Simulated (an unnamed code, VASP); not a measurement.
## One calculation of Mo2N, two programs

The input INCAR:

```
SYSTEM = Mo2N
PREC = Accurate
ENCUT = 520
EDIFF = 1E-6
ISMEAR = 0
SIGMA = 0.1
LREAL = .False.
LASPH = .True.
NELM = 100
ALGO = Fast
ISIF = 2
LWAVE = .False.
LCHARG = .True.
LDIPOL = .True.
IDIPOL = 3
DIPOL = 0.5 0.5 0.398
GGA = PE
IVDW = 12
LELF = .True.
LVHAR = .True.
LVACPOTAV = .True.
NBANDS = 42
```

The input KPOINTS:

```
regular mesh
0
Gamma
  12 12 1
  0 0 0
```

File POSCAR:

```
Mo2N
1.0
    2.7716717729      0.0000000000      0.0000000000
   -1.3858358865      2.4003381663      0.0000000000
    0.0000000000      0.0000000000     23.1417475840
Mo N
4 2
Direct
    0.3333333333      0.6666666667      0.3163492198
    0.6666666667      0.3333333333      0.1944537673
    0.0000000000      1.1666666667      0.6024500757
    0.3333333333      0.8333333333      0.4805546233
    0.0000000000      0.0000000000      0.2554014935
   -0.3333333333      0.5000000000      0.5415023495
```

Input for the unnamed code:

```yaml
crystal:
  lattice:
    - [2.7716717729, 0.0, 0.0]
    - [-1.3858358865, 2.4003381663, 0.0]
    - [0.0, 0.0, 23.141747584]
  atoms:
    - { symbol: Mo, position: [0.3333333333, 0.6666666667, 0.3163492198] }
    - { symbol: Mo, position: [0.6666666667, 0.3333333333, 0.1944537673] }
    - { symbol: "N", position: [0.0, 0.0, 0.2554014935] }
    - { symbol: Mo, position: [0.0, 1.1666666667, 0.6024500757] }
    - { symbol: Mo, position: [0.3333333333, 0.8333333333, 0.4805546233] }
    - { symbol: "N", position: [-0.3333333333, 0.5, 0.5415023495] }
basis:
  ecutwfc: 420
kpoints:
  mp_grid: { grid: [12, 12, 1] }
hamiltonian:
  xc: pbe
  pseudopotentials: { kind: paw, paw: { folder: soft_1 } }
  dispersion: d3bj
scf:
  occupations: { method: gaussian, width: 0.1 }
output:
  forces: true
  eigenvalues: true
efield:
  axis: 3
  dipole_correction: true
  ramp_width: 0.04
```

Alike in both runs: task single point; functional PBE; dispersion D3(BJ); k mesh 12 × 12 × 1; occupations gaussian, width 0.1 eV; no spin polarisation.

|  | VASP | unnamed code |
| --- | --- | --- |
| version | VASP 6.6.1 | unnamed code |
| potentials or method | VASP PAW PBE potentials, release 64 (Mo_sv, N) | scalar-relativistic, plane waves, PAW |
| plane-wave cutoff (eV) | 520 | 420 |
| valence electrons in the cell | 66 | 66 |

```tsv
	VASP	unnamed code	unnamed code less VASP
gap on the k mesh at the Fermi level (eV)	none	none	-
rms of the force components (eV/Å)	0.307	0.293	-0.0140
work function, face that differs most (eV)	5.15	5.15	+0.002
```

A gap of «none» marks a metal or a gap that the smearing closes.

How long it took:

- unnamed code: 51 s of wall time on 2 threads of an Arm Neoverse N1, started by `dft run input.yaml --threads 2 --pin off --max-ram 6144MiB --backend cpu --events-out ev --progress --plain --runs-dir out`.

Each time is that of a single run on a shared host, so it is rough. A time includes anything else that the run computed. The unnamed code was a development build. These times show the scale of the cost.
